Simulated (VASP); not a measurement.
Method: PBE GGA with D3 dispersion (Becke-Johnson damping), VASP's PBE PAW potentials (set 64) (plane waves; VASP 6.6.1).

Input for VASP

**INCAR**
```
! general
SYSTEM  = Bi slab of MoSe2/Bi
PREC    = Normal
ENCUT   = 350
LREAL   = Auto
LASPH   = .True.
SYMPREC = 1E-4

! electronic loop
EDIFF   = 1E-6
NELM    = 100
NELMIN  = 4
ALGO    = Normal
LMAXMIX = 4

! smearing
ISMEAR  = 1
SIGMA   = 0.1

! functional
GGA     = PE
IVDW    = 12

! output
LWAVE   = .False.
LCHARG  = .False.
LORBIT  = 11
LVHAR   = .True.

! other
LDIPOL  = .True.
IDIPOL  = 3
DIPOL   = 0.5 0.5 0.5
```

File KPOINTS:
```
K-points
0
gamma
3 3 1
```

### POSCAR
```
Bi slab of MoSe2/Bi
1
    8.7045220000     0.0000000000     0.0000000000
   -4.3522610000     7.5383370000     0.0000000000
    0.0000000000     0.0000000000    20.5504800000
Bi
16
Direct
  0.0000000000   0.0000000000   0.3548995682
  0.1666670000   0.3333330000   0.4380879443
  0.3333330000   0.1666670000   0.5619120557
  0.0000000000   0.0000000000   0.6451004318
  0.0000000000   0.5000000000   0.3548995682
  0.1666670000   0.8333330000   0.4380879443
  0.3333330000   0.6666670000   0.5619120557
  0.0000000000   0.5000000000   0.6451004318
  0.5000000000   0.0000000000   0.3548995682
  0.6666670000   0.3333330000   0.4380879443
  0.8333330000   0.1666670000   0.5619120557
  0.5000000000   0.0000000000   0.6451004318
  0.5000000000   0.5000000000   0.3548995682
  0.6666670000   0.8333330000   0.4380879443
  0.8333330000   0.6666670000   0.5619120557
  0.5000000000   0.5000000000   0.6451004318
```

POTCAR, in this order: Bi (PBE.64 set). Program: vasp_std. Read from the step before: WAVECAR.

What VASP printed:

File OSZICAR:
```
       N       E                     dE             d eps       ncg     rms          rms(c)
DAV:   1    -0.605211527952E+02   -0.60521E+02   -0.14651E-04   320   0.283E-02    0.132E-02
DAV:   2    -0.605211297556E+02    0.23040E-04   -0.11258E-04   264   0.273E-02    0.532E-03
DAV:   3    -0.605211309204E+02   -0.11648E-05   -0.91456E-06   304   0.750E-03    0.213E-03
DAV:   4    -0.605211312935E+02   -0.37306E-06   -0.62468E-07   166   0.314E-03
   1 F= -.65746631E+02 E0= -.65748233E+02  d E =0.480692E-02
```

### OUTCAR
```
------------------------ aborting loop because EDIFF is reached ----------------------------------------
 Edisp (eV)   -5.22550
  FORCE on cell =-STRESS in cart. coord.  units (eV):
  Direction    XX          YY          ZZ          XY          YZ          ZX
  --------------------------------------------------------------------------------------
  Total       2.67984     2.67984    -0.55990     0.00000     0.00000    -0.00000
  in kB       3.18403     3.18403    -0.66524     0.00000     0.00000    -0.00000
  external pressure =        1.90 kB  Pullay stress =        0.00 kB
  volume of cell :     1348.47
      direct lattice vectors                 reciprocal lattice vectors
     8.704522000  0.000000000  0.000000000     0.114882816  0.066327626  0.000000000
    -4.352261000  7.538337000  0.000000000     0.000000000  0.132655253  0.000000000
     0.000000000  0.000000000 20.550480000     0.000000000  0.000000000  0.048660664
 POSITION                                       TOTAL-FORCE (eV/Angst)
 -----------------------------------------------------------------------------------
      0.00000      0.00000      7.29336         0.000000     -0.000000      0.016455
      0.00000      2.51278      9.00292         0.000000     -0.000000      0.022754
      2.17613      1.25639     11.54756        -0.000000      0.000000     -0.022754
      0.00000      0.00000     13.25712         0.000000      0.000000     -0.016455
     -2.17613      3.76917      7.29336         0.000000     -0.000000      0.016455
     -2.17613      6.28194      9.00292         0.000000     -0.000000      0.022754
     -0.00000      5.02556     11.54756        -0.000000      0.000000     -0.022754
     -2.17613      3.76917     13.25712        -0.000000     -0.000000     -0.016455
      4.35226      0.00000      7.29336         0.000000     -0.000000      0.016455
      4.35227      2.51278      9.00292         0.000000     -0.000000      0.022754
      6.52839      1.25639     11.54756        -0.000000      0.000000     -0.022754
      4.35226      0.00000     13.25712        -0.000000      0.000000     -0.016455
      2.17613      3.76917      7.29336         0.000000     -0.000000      0.016455
      2.17613      6.28194      9.00292         0.000000     -0.000000      0.022754
      4.35226      5.02556     11.54756        -0.000000      0.000000     -0.022754
      2.17613      3.76917     13.25712         0.000000      0.000000     -0.016455
 -----------------------------------------------------------------------------------
    total drift:                               -0.000000      0.000000      0.000000
  FREE ENERGIE OF THE ION-ELECTRON SYSTEM (eV)
  ---------------------------------------------------
  free  energy   TOTEN  =       -65.7466310573 eV

  energy  without entropy=      -65.7514379799  energy(sigma->0) =      -65.74823336

 total charge

# of ion       s       p       d       tot
------------------------------------------
    1        1.736   1.946   0.054   3.736
    2        1.740   1.946   0.076   3.763
    3        1.740   1.946   0.076   3.763
    4        1.736   1.946   0.054   3.736
    5        1.736   1.946   0.054   3.736
    6        1.740   1.946   0.076   3.763
    7        1.740   1.946   0.076   3.763
    8        1.736   1.946   0.054   3.736
    9        1.736   1.946   0.054   3.736
   10        1.740   1.946   0.076   3.763
   11        1.740   1.946   0.076   3.763
   12        1.736   1.946   0.054   3.736
   13        1.736   1.946   0.054   3.736
   14        1.740   1.946   0.076   3.763
   15        1.740   1.946   0.076   3.763
   16        1.736   1.946   0.054   3.736
--------------------------------------------------
tot         27.809  31.143   1.038  59.989
```
(Selected blocks of OUTCAR.)

### OUTCAR
```
 val. band max:       -0.3071226398   @ k =   0.0000   0.0000   0.0000

 cond. band min:      -0.0275606735   @ k =   0.0000   0.0000   0.0000


 Fermi energy:        -0.2403029632

 k-point     1 :       0.0000    0.0000    0.0000
  band No.  band energies     occupation
      1     -12.9711      2.00000
      2     -12.4592      2.00000
      3     -11.2838      2.00000
      4     -11.2838      2.00000
      5     -11.2838      2.00000
      6     -11.1965      2.00000
      7     -11.1964      2.00000
      8     -11.1964      2.00000
      9     -10.1321      2.00000
     10     -10.1321      2.00000
     11     -10.1320      2.00000
     12      -9.6944      2.00000
     13      -9.6944      2.00000
     14      -9.6943      2.00000
     15      -9.3177      2.00000
     16      -8.1366      2.00000
     17      -4.1670      2.00000
     18      -4.1669      2.00000
     19      -4.1669      2.00000
     20      -2.9549      2.00000
     21      -2.9549      2.00000
     22      -2.9549      2.00000
     23      -2.6096      2.00000
     24      -2.6095      2.00000
     25      -2.6095      2.00000
     26      -2.2283      2.00000
     27      -2.2283      2.00000
     28      -2.2283      2.00000
     29      -1.6891      2.00000
     30      -1.5156      2.00000
     31      -1.5156      2.00000
     32      -1.5156      2.00000
     33      -1.3891      2.00000
     34      -1.3891      2.00000
     35      -1.3891      2.00000
     36      -0.6186      2.00000
     37      -0.6186      2.00000
     38      -0.4776      2.00401
     39      -0.3072      1.89690
     40      -0.3071      1.89655
     41      -0.0276     -0.01037
     42       0.6123     -0.00000
     43       0.6123     -0.00000
     44       0.6123     -0.00000
     45       1.1536     -0.00000
     46       1.1537     -0.00000
     47       1.1537     -0.00000
     48       1.7304     -0.00000
     49       1.7305     -0.00000

 k-point     2 :       0.3333    0.0000    0.0000
...
```

Unless said otherwise, spin-orbit coupling is left out, though it shifts the bands of the heavy elements here.

The cell is a thin slab of two Bi bilayers with vacuum, built from Bi (a7) and compressed in the plane to fit a MoSe2 contact cell, so its energy and bands are those of a strained film, not of free bismuth.
